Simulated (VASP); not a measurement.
Data:

```
CELL_PARAMETERS angstrom
     -1.57228     1.57228     1.57228
      1.57228    -1.57228     1.57228
      1.57228     1.57228    -1.57228
ATOMIC_POSITIONS crystal
  Pd 0.00000 0.00000 0.00000
```

Method: LDA (Ceperley-Alder, Perdew-Zunger), VASP's LDA PAW potentials (set 64) (plane waves; VASP). Settings: 400 eV cut-off, 15×15×15 Γ-centred mesh, first-order Methfessel-Paxton smearing of 0.10 eV, potentials Pd.

Energy and stress use the plane-wave basis of the starting cell.

The ions, cell shape and volume are relaxed. Predict the relaxed structure.

```
CELL_PARAMETERS angstrom
     -1.52684     1.52684     1.52684
      1.52684    -1.52684     1.52684
      1.52684     1.52684    -1.52684
ATOMIC_POSITIONS crystal
  Pd 0.00000 0.00000 0.00000
```
Space group Im-3m (229), at a tolerance of 0.03 Å.

How do energy and volume change from the first to the last step?

The energy (σ→0) changes by -70.3 meV/atom and the volume by -8.4 %, in 7 ionic steps.

| step | E(σ→0) (eV) | max force (eV/Å) | pressure (GPa) | volume (Å³) |
|---|---|---|---|---|
| 1 | -6.3743 | 0.000 | -15.65 | 15.55 |
| 2 | -6.2141 | 0.000 | 45.78 | 12.37 |
| 3 | -6.4445 | 0.000 | -0.81 | 14.29 |
| 4 | -6.4446 | 0.000 | -0.19 | 14.25 |
| 5 | -6.4446 | 0.000 | 0.19 | 14.22 |
| 6 | -6.4446 | 0.000 | -0.24 | 14.25 |
| 7 | -6.4446 | 0.000 | -0.02 | 14.24 |

The structure comes from a computed database's Pd entry (Im-3m); how it stands against other phases isn't given here. This run relaxes it. Symmetry was kept, so distortions that lower it aren't found.
